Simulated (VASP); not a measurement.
Output of a VASP run:

OSZICAR:
```
       N       E                     dE             d eps       ncg     rms          rms(c)
DAV:   1     0.602605333142E+02    0.60261E+02   -0.95901E+03  2456   0.150E+03
DAV:   2    -0.187363685587E+02   -0.78997E+02   -0.72546E+02  3168   0.277E+02
DAV:   3    -0.223830371176E+02   -0.36467E+01   -0.36126E+01  3260   0.536E+01
DAV:   4    -0.224965520630E+02   -0.11351E+00   -0.11344E+00  3100   0.871E+00
DAV:   5    -0.225000106787E+02   -0.34586E-02   -0.34580E-02  3292   0.126E+00    0.351E+01
DAV:   6    -0.193076913253E+02    0.31923E+01   -0.15844E+01  2996   0.306E+01    0.345E+01
DAV:   7    -0.191526557097E+02    0.15504E+00   -0.12508E+00  3104   0.859E+00    0.251E+01
DAV:   8    -0.191343509425E+02    0.18305E-01   -0.24856E-01  3056   0.481E+00    0.802E+00
DAV:   9    -0.191242554911E+02    0.10095E-01   -0.39560E-02  3192   0.170E+00    0.749E-01
DAV:  10    -0.191242852436E+02   -0.29752E-04   -0.57749E-04  3020   0.258E-01    0.644E-01
DAV:  11    -0.191243724657E+02   -0.87222E-04   -0.86228E-04  2844   0.322E-01    0.953E-02
DAV:  12    -0.191243665716E+02    0.58941E-05   -0.67006E-05  2960   0.833E-02    0.109E-01
DAV:  13    -0.191243664599E+02    0.11166E-06   -0.35065E-06  3244   0.199E-02    0.428E-02
DAV:  14    -0.191243659905E+02    0.46947E-06   -0.85013E-07  3040   0.923E-03    0.143E-02
DAV:  15    -0.191243657716E+02    0.21891E-06   -0.35027E-07  2836   0.590E-03    0.151E-03
DAV:  16    -0.191243657551E+02    0.16418E-07   -0.70484E-09  1480   0.967E-04
   1 F= -.19124366E+02 E0= -.19124296E+02  d E =-.139670E-03
```

OUTCAR:
```
------------------------ aborting loop because EDIFF is reached ----------------------------------------
  FORCE on cell =-STRESS in cart. coord.  units (eV):
  Direction    XX          YY          ZZ          XY          YZ          ZX
  --------------------------------------------------------------------------------------
  Total        0.7764516      0.7764516      0.2699690      0.0000000      0.0000000      0.0000000
  in kB       44.3516056     44.3516056     15.4208680      0.0000000      0.0000000      0.0000000
  external PRESSURE =      34.7080264 kB  Pullay stress =       0.0000000 kB
  volume of cell :       28.05
      direct lattice vectors                 reciprocal lattice vectors
     0.000000000  2.403478703  2.427756266    -0.208031800  0.208031800  0.205951482
     2.403478703  0.000000000  2.427756266     0.208031800 -0.208031800  0.205951482
     2.403478703  2.403478703  0.000000000     0.208031800  0.208031800 -0.205951482
 POSITION                                       TOTAL-FORCE (eV/Angst)
 -----------------------------------------------------------------------------------
      0.00000      0.00000      0.00000         0.000000     -0.000000      0.000000
      2.40348      2.40348      2.42776        -0.000000      0.000000     -0.000000
 -----------------------------------------------------------------------------------
    total drift:                                0.000000      0.000000      0.000000
  FREE ENERGIE OF THE ION-ELECTRON SYSTEM (eV)
  ---------------------------------------------------
  free  energy   TOTEN  =       -19.1243657551 eV

  energy  without entropy=      -19.1242260852  energy(sigma->0) =      -19.12429592
```
(Selected blocks of OUTCAR.)

### POSCAR
```
YN
1
    0.0000000000     2.4034787030     2.4277562656
    2.4034787030     0.0000000000     2.4277562656
    2.4034787030     2.4034787030     0.0000000000
Y N
1 1
Direct
  0.0000000000   0.0000000000   0.0000000000
  0.5000000000   0.5000000000   0.5000000000
```

Problem. Write an INCAR and KPOINTS that could have produced this output.

Solution. Several could match; the one computed here: the input of the run itself, PBEsol GGA, plane waves, VASP's PBE PAW potentials (set 64).

KPOINTS:
```
Automatic mesh
0
Gamma
10 10 10
0 0 0
```

**INCAR**
```
LMAXMIX = 4   # l cut-off of mixed one-centre charges
ISIF = 2   # forces and stress, cell fixed
SIGMA = 0.05   # width (eV)
ISMEAR = 0   # Gaussian
PREC = Accurate
LREAL = .FALSE.
ALGO = Normal   # blocked Davidson
NELM = 100
SYSTEM = YN
GGA = PS   # PBEsol
ENCUT = 600   # plane-wave cut-off (eV)
LWAVE = .FALSE.
LASPH = .TRUE.
EDIFF = 1E-7
LCHARG = .FALSE.
```

POTCAR, in this order: Y_sv N (PBE.64 set). Program: vasp_std.

The compound is YN in the rock salt structure. This cell was strained or had an atom moved on purpose.
